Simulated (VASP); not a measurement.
# GaBiH2 in VASP: notebook

One slab, GaBiH2, is run at these levels: PBE+D3(BJ); tasks: single point.

Everything below comes from runs of VASP 6.6.1. Logs are shortened: lines on timing, memory, paths and dates and some standing lists are left out, and cuts for length are marked.

## Step 1: Starting point

The cell holds a slab with vacuum, 4 atoms: a = 4.537 Å, b = 4.537 Å, c = 32.000 Å, α = 90.00°, β = 90.00°, γ = 120.00°.

The cell was built by a generator and needn't be a form met in nature.

## Step 2: Single point, PBE+D3(BJ)

INCAR reads:

```
SYSTEM = GaBiH2
ALGO = Fast ; DIPOL = 0.5 0.5 0.498
EDIFF = 1E-7 ; ENCUT = 520
GGA = PE ; IDIPOL = 3
ISIF = 2 ; ISMEAR = 0
IVDW = 12 ; LASPH = .TRUE.
LCHARG = .FALSE. ; LDIPOL = .TRUE.
LREAL = .FALSE. ; LWAVE = .FALSE.
NBANDS = 23 ; NELM = 80
PREC = Accurate ; SIGMA = 0.02
```

KPOINTS reads:

```
k-points
0
G
  9 9 1
  0 0 0
```

POSCAR reads:

```
GaBiH2
1.0
    4.5372803968      0.0000000000      0.0000000000
   -2.2686401984      3.9294000877      0.0000000000
    0.0000000000      0.0000000000     32.0000000000
Ga Bi H
1 1 2
Direct
    0.3333333333      0.6666666667      0.5124254724
    0.6666666667      0.3333333333      0.4869368035
    0.3333333333      0.6666666667      0.5615551272
    0.6666666667      0.3333333333      0.4309575970
```

Potentials or basis: VASP PAW PBE potentials, release 64 (Ga_d, Bi_d, H).

The run is started by

```bash
cat potpaw_PBE.64/Ga_d/POTCAR potpaw_PBE.64/Bi_d/POTCAR potpaw_PBE.64/H/POTCAR > POTCAR
mpirun -np 1 vasp_std > vasp.out
```

OUTCAR:

```text
SYSTEM = GaBiH2
   EDIFF = 1E-7
   ENCUT = 520
   GGA = PE
   ISIF = 2
   ISMEAR = 0
   IVDW = 12
   LASPH = .TRUE.
   LREAL = .FALSE.
   NELM = 80
   PREC = Accurate
 IVDW          = 12

 ion  position               nearest neighbor table
   1  0.333  0.667  0.512-   3 1.57   2 2.74   2 2.74   2 2.74
   2  0.667  0.333  0.487-   4 1.79   1 2.74   1 2.74   1 2.74
   3  0.333  0.667  0.562-   1 1.57
   4  0.667  0.333  0.431-   2 1.79

  LATTYP: Found a hexagonal cell.
 ALAT       =     4.5372803968
 C/A-ratio  =     7.0526829293

  Lattice vectors:

 A1 = (   4.5372803968,   0.0000000000,   0.0000000000)
 A2 = (  -2.2686401984,   3.9294000877,   0.0000000000)
 A3 = (   0.0000000000,   0.0000000000,  32.0000000000)

Analysis of symmetry for initial positions (statically):
=====================================================================
 Subroutine PRICEL returns:
 Original cell was already a primitive cell.

 Routine SETGRP: Setting up the symmetry group for a
 hexagonal supercell.

 Subroutine GETGRP returns: Found  6 space group operations
 (whereof  6 operations were pure point group operations)
 out of a pool of 24 trial point group operations.

The static configuration has the point symmetry C_3v.

Analysis of symmetry for dynamics (positions and initial velocities):
=====================================================================
 Subroutine PRICEL returns:
 Original cell was already a primitive cell.

 Routine SETGRP: Setting up the symmetry group for a
 hexagonal supercell.

 Subroutine GETGRP returns: Found  6 space group operations
 (whereof  6 operations were pure point group operations)
 out of a pool of 24 trial point group operations.

The dynamic configuration has the point symmetry C_3v.

 Subroutine INISYM returns: Found  6 space group operations
 (whereof  6 operations are pure point group operations),
 and found     1 'primitive' translations

----------------------------------------------------------------------------------------

                                     Primitive cell

  volume of cell :     570.5213

  direct lattice vectors                    reciprocal lattice vectors
     4.537280397  0.000000000  0.000000000     0.220396342  0.127245887  0.000000000
    -2.268640198  3.929400088  0.000000000     0.000000000  0.254491774  0.000000000
     0.000000000  0.000000000 32.000000000     0.000000000  0.000000000  0.031250000

  length of vectors
     4.537280397  4.537280397 32.000000000     0.254491774  0.254491774  0.031250000

  position of ions in fractional coordinates (direct lattice)
     0.333333333  0.666666667  0.512425472
     0.666666667  0.333333333  0.486936804
     0.333333333  0.666666667  0.561555127
     0.666666667  0.333333333  0.430957597

  ion indices of the primitive-cell ions
   primitive index   ion index
                 1           1
                 2           2
                 3           3
                 4           4

----------------------------------------------------------------------------------------

 KPOINTS: k-points

Automatic generation of k-mesh.
 Grid dimensions read from file:
 generate k-points for:    9    9    1

 Generating k-lattice:

  Cartesian coordinates                     Fractional coordinates (reciprocal lattice)
     0.024488482  0.014138432  0.000000000     0.111111111  0.000000000  0.000000000
     0.000000000  0.028276864  0.000000000     0.000000000  0.111111111  0.000000000
     0.000000000  0.000000000  0.031250000     0.000000000  0.000000000  1.000000000

  Length of vectors
     0.028276864  0.028276864  0.031250000

  Shift w.r.t. Gamma in fractional coordinates (k-lattice)
     0.000000000  0.000000000  0.000000000

 Subroutine IBZKPT returns following result:
 ===========================================

 Found     12 irreducible k-points:

 Following reciprocal coordinates:
            Coordinates               Weight
  0.000000  0.000000  0.000000      1.000000
  0.111111  0.000000  0.000000      6.000000
  0.222222  0.000000  0.000000      6.000000
  0.333333  0.000000  0.000000      6.000000
  0.444444  0.000000  0.000000      6.000000
  0.111111  0.111111  0.000000      6.000000
  0.222222  0.111111  0.000000     12.000000
  0.333333  0.111111  0.000000     12.000000
  0.444444  0.111111  0.000000      6.000000
  0.222222  0.222222  0.000000      6.000000
  0.333333  0.222222  0.000000     12.000000
  0.333333  0.333333  0.000000      2.000000
   k-points           NKPTS =     12   k-points in BZ     NKDIM =     12   number of bands    NBANDS=     23
   number of dos      NEDOS =    301   number of ions     NIONS =      4
   total plane-waves  NPLWV = 311040
   dimension x,y,z NGX =    36 NGY =   36 NGZ =  240
   dimension x,y,z NGXF=    72 NGYF=   72 NGZF=  480
   ions per type =               1   1   2
   NGX,Y,Z   is equivalent  to a cutoff of  13.19, 13.19, 12.47 a.u.
   NGXF,Y,Z  is equivalent  to a cutoff of  26.38, 26.38, 24.94 a.u.
 SYSTEM =  GaBiH2
   PREC   = accura    normal or accurate (medium, high low for compatibility)
   ISTART =      0    job   : 0-new  1-cont  2-samecut
   ICHARG =      2    charge: 1-file 2-atom 10-const
   ISPIN  =      1    spin polarized calculation?
   LNONCOLLINEAR =      F non collinear calculations
   LSORBIT =      F    spin-orbit coupling
   LASPH  =      T    aspherical Exc in radial PAW
   ENCUT  =  520.0 eV  38.22 Ry    6.18 a.u.   8.44  8.44 59.50*2*pi/ulx,y,z
   NELM   =     80;   NELMIN=  2; NELMDL= -5     # of ELM steps
   EDIFF  = 0.1E-06   stopping-criterion for ELM
   LREAL  =      F    real-space projection
   EDIFFG = 0.1E-05   stopping-criterion for IOM
   NSW    =      0    number of steps for IOM
   IBRION =     -1    ionic relax: 0-MD 1-quasi-New 2-CG
   NFREE  =      0    steps in history (QN), initial steepest desc. (CG)
   ISIF   =      2    stress and relaxation
   ISYM   =      2    0-nonsym 1-usesym 2-fastsym
   POTIM  = 0.5000    time-step for ionic-motion
   TEBEG  =    0.0;   TEEND  =   0.0 temperature during run
   PSTRESS=    0.0 pullay stress
   NELECT =      30.0000    total number of electrons
   NUPDOWN=      -1.0000    fix difference up-down
   EMIN   =  10.00;   EMAX   =-10.00  energy-range for DOS
   EFERMI =   0.00;   METHOD = LEGACY
   ISMEAR =     0;   SIGMA  =   0.02  broadening in eV -4-tet -1-fermi 0-gaus
   EFERMI_NEDOS =   21; number of points for ismear=-14 and -15
   IALGO  =     68    algorithm
   IMIX   =      4    mixing-type and parameters
     AMIX     =   0.40;   BMIX     =  1.00
     AMIX_MAG =   1.60;   BMIX_MAG =  1.00
  volume/ion in A,a.u.               =     142.63       962.52
  Fermi-wavevector in a.u.,A,eV,Ry     =   0.613326  1.159018  5.118085  0.376169
  Thomas-Fermi vector in A             =   1.669935
   LORBIT       =      0    0 simple, 1 ext, 2 COOP (PROOUT), +10 PAW based schemes
   GGA     = PE    functional components
   LHFCALC =     F    Hartree Fock is set to
   AEXX    =    0.0000 exact exchange contribution
   IVDW    =    12    specifies the selected vdW correction
   LEPSILON=     F    determine dielectric tensor
   LRPA    =     F    only Hartree local field effects (RPA)
 non-spin polarized calculation
 RMM-DIIS sequential band-by-band and
 Gauss-broadening in eV      SIGMA  =   0.02
  energy-cutoff  :      520.00
  volume of cell :      570.52
 maximum number of plane-waves:     15473
 NGX is ok and might be reduce to    36
   NGX = 17   NGY = 17   NGZ =119

 dipolmoment           0.000000      0.000000     -0.000003 electrons x Angstroem

 number of electron      29.9999995 magnetization

 dipolmoment           0.000000      0.000000      0.046067 electrons x Angstroem

 Free energy of the ion-electron system (eV)
  ---------------------------------------------------
  ext. energy  EPLUGINS =         0.00000000
  ---------------------------------------------------
  free energy    TOTEN  =       -12.58057023 eV

  energy without entropy =      -12.58057023  energy(sigma->0) =      -12.58057023

 E-fermi :  -3.8469     XC(G=0):  -1.5591

 val. band max:       -3.9442437663   @ k =   0.0000   0.0000   0.0000
 cond. band min:      -3.6426098961   @ k =   0.0000   0.0000   0.0000
 fundamental gap:      0.3016338702
 Fermi energy:        -3.8469229106

 k-point     1 :       0.0000    0.0000    0.0000
  band No.  band energies     occupation
      1     -26.1632      2.00000
      2     -26.0898      2.00000
      3     -26.0898      2.00000
      4     -26.0605      2.00000
      5     -26.0605      2.00000
      6     -18.3709      2.00000
[... 15 lines left out ...]
     22       1.1328      0.00000
     23       1.5384      0.00000

 k-point     2 :       0.1111    0.0000    0.0000
  band No.  band energies     occupation
      1     -26.1625      2.00000
      2     -26.0903      2.00000
      3     -26.0894      2.00000
      4     -26.0606      2.00000
      5     -26.0597      2.00000
      6     -18.3776      2.00000
[... 15 lines left out ...]
     22       1.2138      0.00000
     23       1.6208      0.00000

 k-point     3 :       0.2222    0.0000    0.0000
  band No.  band energies     occupation
      1     -26.1609      2.00000
      2     -26.0916      2.00000
      3     -26.0885      2.00000
      4     -26.0610      2.00000
      5     -26.0577      2.00000
      6     -18.3886      2.00000
[... 15 lines left out ...]
     22       1.4802      0.00000
     23       1.9087      0.00000

 k-point     4 :       0.3333    0.0000    0.0000
  band No.  band energies     occupation
      1     -26.1591      2.00000
      2     -26.0930      2.00000
      3     -26.0875      2.00000
      4     -26.0614      2.00000
      5     -26.0553      2.00000
      6     -18.3982      2.00000
[... 15 lines left out ...]
     22       2.2599      0.00000
     23       2.5256      0.00000

 k-point     5 :       0.4444    0.0000    0.0000
  band No.  band energies     occupation
      1     -26.1579      2.00000
      2     -26.0939      2.00000
      3     -26.0870      2.00000
      4     -26.0616      2.00000
      5     -26.0536      2.00000
      6     -18.4037      2.00000
[... 15 lines left out ...]
     22       2.8490      0.00000
     23       3.0507      0.00000

 k-point     6 :       0.1111    0.1111    0.0000
  band No.  band energies     occupation
      1     -26.1614      2.00000
      2     -26.0911      2.00000
      3     -26.0888      2.00000
      4     -26.0608      2.00000
      5     -26.0585      2.00000
      6     -18.3857      2.00000
[... 15 lines left out ...]
     22       1.3995      0.00000
     23       1.8122      0.00000

 k-point     7 :       0.2222    0.1111    0.0000
  band No.  band energies     occupation
      1     -26.1596      2.00000
      2     -26.0922      2.00000
      3     -26.0881      2.00000
      4     -26.0609      2.00000
      5     -26.0565      2.00000
      6     -18.3953      2.00000
[... 15 lines left out ...]
     22       1.9598      0.00000
     23       2.3042      0.00000

 k-point     8 :       0.3333    0.1111    0.0000
  band No.  band energies     occupation
      1     -26.1581      2.00000
      2     -26.0932      2.00000
      3     -26.0875      2.00000
      4     -26.0610      2.00000
      5     -26.0547      2.00000
      6     -18.4025      2.00000
[... 15 lines left out ...]
     22       2.6291      0.00000
     23       2.8727      0.00000

 k-point     9 :       0.4444    0.1111    0.0000
  band No.  band energies     occupation
      1     -26.1576      2.00000
      2     -26.0936      2.00000
      3     -26.0874      2.00000
      4     -26.0610      2.00000
      5     -26.0539      2.00000
      6     -18.4052      2.00000
[... 15 lines left out ...]
     22       3.2730      0.00000
     23       3.3782      0.00000

 k-point    10 :       0.2222    0.2222    0.0000
  band No.  band energies     occupation
      1     -26.1582      2.00000
      2     -26.0926      2.00000
      3     -26.0881      2.00000
      4     -26.0603      2.00000
      5     -26.0556      2.00000
      6     -18.4021      2.00000
[... 15 lines left out ...]
     22       2.4263      0.00000
     23       2.6985      0.00000

 k-point    11 :       0.3333    0.2222    0.0000
  band No.  band energies     occupation
      1     -26.1572      2.00000
      2     -26.0927      2.00000
      3     -26.0883      2.00000
      4     -26.0595      2.00000
      5     -26.0554      2.00000
      6     -18.4062      2.00000
[... 15 lines left out ...]
     22       2.9784      0.00000
     23       3.5819      0.00000

 k-point    12 :       0.3333    0.3333    0.0000
  band No.  band energies     occupation
      1     -26.1568      2.00000
      2     -26.0922      2.00000
      3     -26.0889      2.00000
      4     -26.0574      2.00000
      5     -26.0572      2.00000
      6     -18.4077      2.00000
[... 15 lines left out ...]
     22       3.2615      0.00000
     23       3.3867      0.00000

------------------------ aborting loop because EDIFF is reached ----------------------------------------

 vacuum level on the upper side and lower side of the slab       (xc-potential included)         0.224        -0.236

 Edisp (eV)   -0.35288

 E8    (eV) :    -0.1673

  FORCE on cell =-STRESS in cart. coord.  units (eV):
  Direction    XX          YY          ZZ          XY          YZ          ZX
  --------------------------------------------------------------------------------------
  -------------------------------------------------------------------------------------
  Total      -0.01107    -0.01107    -0.08116     0.00000     0.00000     0.00000
  in kB      -0.03108    -0.03108    -0.22793     0.00000     0.00000     0.00000
  external pressure =       -0.10 kB  Pullay stress =        0.00 kB

 VOLUME and BASIS-vectors are now :
 -----------------------------------------------------------------------------
  energy-cutoff  :      520.00
  volume of cell :      570.52
      direct lattice vectors                 reciprocal lattice vectors
     4.537280397  0.000000000  0.000000000     0.220396342  0.127245887  0.000000000
    -2.268640198  3.929400088  0.000000000     0.000000000  0.254491774  0.000000000
     0.000000000  0.000000000 32.000000000     0.000000000  0.000000000  0.031250000

 POSITION                                       TOTAL-FORCE (eV/Angst)
 -----------------------------------------------------------------------------------
     -0.00000      2.61960     16.39762         0.000000     -0.000000      0.025141
      2.26864      1.30980     15.58198        -0.000000      0.000000     -0.014217
     -0.00000      2.61960     17.96976        -0.000000      0.000000     -0.019693
      2.26864      1.30980     13.79064        -0.000000      0.000000      0.008769
 -----------------------------------------------------------------------------------
    total drift:                                0.000001     -0.000001      0.000268

  FREE ENERGIE OF THE ION-ELECTRON SYSTEM (eV)
  ---------------------------------------------------
  free  energy   TOTEN  =       -12.9334481272 eV

  energy  without entropy=      -12.9334481272  energy(sigma->0) =      -12.93344813

 vacuum level on the upper side and lower side of the slab         1.303         0.836
```

It took 5.8 min on 1 thread of Intel Xeon Platinum 8259CL at 2.50GHz (Skylake/Cascade Lake), shared host; peak memory 0.73 GiB.

Results:

* Free energy: -12.9334 eV
* Largest force: 0.025 eV/Å
* Band gap on the k mesh: 0.30 eV, direct
* Dispersion energy per atom: -0.088 eV

Forces in eV/Å, atoms in the order of the input:
```
Ga   0.000  0.000  0.025
Bi   0.000  0.000 -0.014
H    0.000  0.000 -0.020
H    0.000  0.000  0.009
```

Caveat: spin-orbit coupling is left out, which as a rule narrows the gap of such compounds by several tenths of an eV.

## Step 3: Single point, PBE+D3(BJ)

This run uses another cell than the first one, of 134.69 Å³/atom, 0.944 times its volume.

INCAR reads:

```
SYSTEM = GaBiH2
  PREC = Accurate
  ENCUT = 520
  EDIFF = 1E-6
  ISMEAR = 0
  SIGMA = 0.02
  LREAL = .FALSE.
  LASPH = .TRUE.
  NELM = 100
  ALGO = Fast
  ISIF = 2
  LWAVE = .FALSE.
  LCHARG = .TRUE.
  LDIPOL = .TRUE.
  IDIPOL = 3
  DIPOL = 0.5 0.5 0.498
  GGA = PE
  IVDW = 12
  LELF = .TRUE.
  LVHAR = .TRUE.
  LVACPOTAV = .TRUE.
  NBANDS = 23
```

KPOINTS reads:

```
Automatic mesh
0
G
  9 9 1
  0 0 0
```

POSCAR reads:

```
GaBiH2
1.0
    4.4091000000      0.0000000000      0.0000000000
   -2.2045500000      3.8183926078      0.0000000000
    0.0000000000      0.0000000000     32.0000000000
Ga Bi H
1 1 2
Direct
    0.3333333333      0.6666666667      0.5140625000
    0.6666666667      0.3333333333      0.4859375000
    0.3333333333      0.6666666667      0.5618750000
    0.6666666667      0.3333333333      0.4300000000
```

Potentials or basis: VASP PAW PBE potentials, release 64 (Ga_d, Bi_d, H).

The run is started by

```bash
cat potpaw_PBE.64/Ga_d/POTCAR potpaw_PBE.64/Bi_d/POTCAR potpaw_PBE.64/H/POTCAR > POTCAR
mpirun -np 1 vasp_std > vasp.out
```

Run time: 5.6 min. Hardware: 1 thread of Intel Xeon Platinum 8259CL at 2.50GHz (Skylake/Cascade Lake), shared host; peak memory 0.76 GiB.

The run converged. Its results:

* Free energy: -12.8886 eV
* Largest force: 0.562 eV/Å
* Band gap on the k mesh: 0.53 eV, direct
* Dispersion energy per atom: -0.094 eV
* Ionisation potential of the upper face: 4.94 eV

Forces in eV/Å, atoms in the order of the input:
```
Ga   0.000  0.000 -0.562
Bi   0.000  0.000  0.016
H    0.000  0.000  0.499
H    0.000  0.000  0.047
```

Levels at points of the mesh, in eV from the valence-band top:
```
           k point  band 13  band 14  band 15  band 16  band 17  band 18
(0.00, 0.00, 0.00)    -2.74     0.00     0.00     0.53     3.06     3.99
```

Caveat: spin-orbit coupling is left out, which as a rule narrows the gap of such compounds by several tenths of an eV.
